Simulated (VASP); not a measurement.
Input of a VASP 6.6.1 run:

File INCAR:

```
PREC = Accurate ; ENCUT = 600
EDIFF = 1E-6 ; ISMEAR = -1
SIGMA = 0.05 ; LREAL = False
LASPH = True ; NELM = 100
ALGO = Normal ; ISIF = 3
LWAVE = False ; LCHARG = False
GGA = PE ; IBRION = 2
NSW = 32 ; EDIFFG = -0.005
PSTRESS = 1300.0
```

The input KPOINTS:

```
Automatic mesh
0
Gamma
  18 18 10
```

POSCAR

```
Si
1.0
    2.2874446398      0.0000000000      0.0000000000
   -1.1437223199      1.9809851678      0.0000000000
    0.0000000000      0.0000000000      3.8935839534
Si
2
Direct
    0.3333333333      0.6666666667      0.2500000000
    0.6666666667      0.3333333333      0.7500000000
```

Potentials or basis: VASP PAW PBE potentials, release 64 (Si).

Run with:

```bash
$ cat potpaw_PBE.64/Si/POTCAR > POTCAR
$ mpirun -np 1 vasp_std > vasp.out
```

(1) Predict the relaxed cell.

(2) What does it give for the space group after relaxing (to 0.05 Å)?

(3) Predict the band gap on the k mesh.

Results:

(1) a = 2.286 Å, b = 2.286 Å, c = 3.892 Å, α = 90.00°, β = 90.00°, γ = 120.00°.

(2) P6_3/mmc (No. 194).

(3) none (metal or under the smearing width).

Time and hardware: the PBE cell relaxation behind this (2 atoms in its input) took 23 s of wall time on one MPI rank of Intel Xeon Platinum 8481C (Sapphire Rapids). The host was shared with other jobs, which can slow a run.
